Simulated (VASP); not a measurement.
Output of a VASP run:

OSZICAR:
```
       N       E                     dE             d eps       ncg     rms          rms(c)
DAV:   1    -0.181502081102E+03   -0.18150E+03   -0.14195E-05  1386   0.170E-02    0.476E-03
DAV:   2    -0.181502080377E+03    0.72513E-06   -0.36612E-06  1031   0.920E-03    0.211E-03
DAV:   3    -0.181502080373E+03    0.47075E-08   -0.14921E-06   708   0.472E-03    0.118E-03
DAV:   4    -0.181502080402E+03   -0.29297E-07   -0.36357E-07   680   0.272E-03
   1 F= -.18150208E+03 E0= -.18150208E+03  d E =-.202822E-14
```

OUTCAR:
```
------------------------ aborting loop because EDIFF is reached ----------------------------------------
  FORCE on cell =-STRESS in cart. coord.  units (eV):
  Direction    XX          YY          ZZ          XY          YZ          ZX
  --------------------------------------------------------------------------------------
  Total        4.1300863      5.3515958     -0.5637326      0.0000000      0.0000000      0.0000000
  in kB       10.1488925     13.1505173     -1.3852645      0.0000000      0.0000000      0.0000000
  external PRESSURE =       7.3047151 kB  Pullay stress =       0.0000000 kB
  volume of cell :      652.01
      direct lattice vectors                 reciprocal lattice vectors
     5.051881239  0.000000000  0.000000000     0.197946063  0.000000000  0.000000000
     0.000000000  5.329522559  0.000000000     0.000000000  0.187634068  0.000000000
     0.000000000  0.000000000 24.216401929     0.000000000  0.000000000  0.041294326
 POSITION                                       TOTAL-FORCE (eV/Angst)
 -----------------------------------------------------------------------------------
      0.08930      4.71232     15.73984        -0.000278      0.011943     -0.018105
      2.61524      3.28196     15.73984        -0.000278     -0.011943     -0.018105
      5.03830      2.21711     14.46335         0.002747     -0.008445     -0.004323
      2.51236      0.44765     14.46335         0.002747      0.008445     -0.004323
      0.00333      4.87984     12.87112         0.007345      0.020449     -0.007783
      2.52927      3.11444     12.87112         0.007345     -0.020449     -0.007783
      0.00333      2.21508     11.34528         0.007345      0.020449      0.007783
      2.52927      0.44968     11.34528         0.007345     -0.020449      0.007783
      5.03830      4.88187      9.75305         0.002747     -0.008445      0.004323
      2.51236      3.11241      9.75305         0.002747      0.008445      0.004323
      0.08930      2.04756      8.47656        -0.000278      0.011943      0.018105
      2.61524      0.61720      8.47656        -0.000278     -0.011943      0.018105
      1.82680      4.87348     15.92666        -0.008858     -0.013022      0.000849
      4.35274      3.12080     15.92666        -0.008858      0.013022      0.000849
      1.87564      2.20519     14.43096        -0.002221     -0.006691      0.013301
      4.40158      0.45957     14.43096        -0.002221      0.006691      0.013301
      1.90189      4.89390     12.87947         0.001265     -0.007696     -0.000299
      4.42783      3.10038     12.87947         0.001265      0.007696     -0.000299
      1.90189      2.22914     11.33693         0.001265     -0.007696      0.000299
      4.42783      0.43562     11.33693         0.001265      0.007696      0.000299
      1.87564      4.86996      9.78544        -0.002221     -0.006691     -0.013301
      4.40158      3.12433      9.78544        -0.002221      0.006691     -0.013301
      1.82680      2.20872      8.28974        -0.008858     -0.013022     -0.000849
      4.35274      0.45604      8.28974        -0.008858      0.013022     -0.000849
 -----------------------------------------------------------------------------------
    total drift:                               -0.049813     -0.000000      0.000000
  FREE ENERGIE OF THE ION-ELECTRON SYSTEM (eV)
  ---------------------------------------------------
  free  energy   TOTEN  =      -181.5020804019 eV

  energy  without entropy=     -181.5020804019  energy(sigma->0) =     -181.50208040

 total charge

# of ion       s       p       d       tot
------------------------------------------
    1        0.753   0.966   0.000   1.719
    2        0.753   0.966   0.000   1.719
    3        0.709   0.965   0.000   1.674
    4        0.709   0.965   0.000   1.674
    5        0.711   0.959   0.000   1.670
    6        0.711   0.959   0.000   1.670
    7        0.711   0.959   0.000   1.670
    8        0.711   0.959   0.000   1.670
    9        0.709   0.965   0.000   1.674
   10        0.709   0.965   0.000   1.674
   11        0.753   0.966   0.000   1.719
   12        0.753   0.966   0.000   1.719
   13        0.858   1.652   0.000   2.510
   14        0.858   1.652   0.000   2.510
   15        0.843   1.693   0.000   2.536
   16        0.843   1.693   0.000   2.536
   17        0.836   1.687   0.000   2.524
   18        0.836   1.687   0.000   2.524
   19        0.836   1.687   0.000   2.524
   20        0.836   1.687   0.000   2.524
...
```
(Selected blocks of OUTCAR.)

File POSCAR:
```
SiC(110) slab
1
    5.0518812388     0.0000000000     0.0000000000
    0.0000000000     5.3295225591     0.0000000000
    0.0000000000     0.0000000000    24.2164019287
Si C
12 12
Direct
  0.0176757592   0.8841915602   0.6499662141
  0.5176757592   0.6158084398   0.6499662141
  0.9973116068   0.4160052502   0.5972542716
  0.4973116068   0.0839947498   0.5972542716
  0.0006583384   0.9156241490   0.5315041677
  0.5006583384   0.5843758510   0.5315041677
  0.0006583384   0.4156241490   0.4684958323
  0.5006583384   0.0843758510   0.4684958323
  0.9973116068   0.9160052502   0.4027457284
  0.4973116068   0.5839947498   0.4027457284
  0.0176757592   0.3841915602   0.3500337859
  0.5176757592   0.1158084398   0.3500337859
  0.3616076274   0.9144312055   0.6576807544
  0.8616076274   0.5855687945   0.6576807544
  0.3712759362   0.4137695437   0.5959168568
  0.8712759362   0.0862304563   0.5959168568
  0.3764707320   0.9182627595   0.5318489880
  0.8764707320   0.5817372405   0.5318489880
  0.3764707320   0.4182627595   0.4681510120
  0.8764707320   0.0817372405   0.4681510120
  0.3712759362   0.9137695437   0.4040831432
  0.8712759362   0.5862304563   0.4040831432
  0.3616076274   0.4144312055   0.3423192456
  0.8616076274   0.0855687945   0.3423192456
```

Write an INCAR and KPOINTS that could have produced this output.

Several could match; the one computed here: the input of the run itself, PBEsol GGA, plane waves, VASP's PBE PAW potentials (set 64).

### KPOINTS
```
Automatic mesh
0
Gamma
4 4 1
0 0 0
```

**INCAR**
```
SYSTEM = SiC(110) slab
PREC = Normal
ENCUT = 450
EDIFF = 1E-6
NELM = 100
ALGO = Normal
LREAL = Auto
LASPH = .TRUE.
ISMEAR = 0
SIGMA = 0.05
GGA = PS
LWAVE = .FALSE.
LCHARG = .FALSE.
NELMIN = 4
LDIPOL = .TRUE.
IDIPOL = 3
DIPOL = 0.5 0.5 0.5
LVHAR = .TRUE.
LORBIT = 11
```

POTCAR, in this order: Si C (PBE.64 set). Program: vasp_std. Read from the step before: WAVECAR.

At this cut-off the stress carries a Pulay error, which pulls relaxed volumes low.

The cell is a thin slab with vacuum, built from SiC (wurtzite, the rare 2H polytype): (110) face.
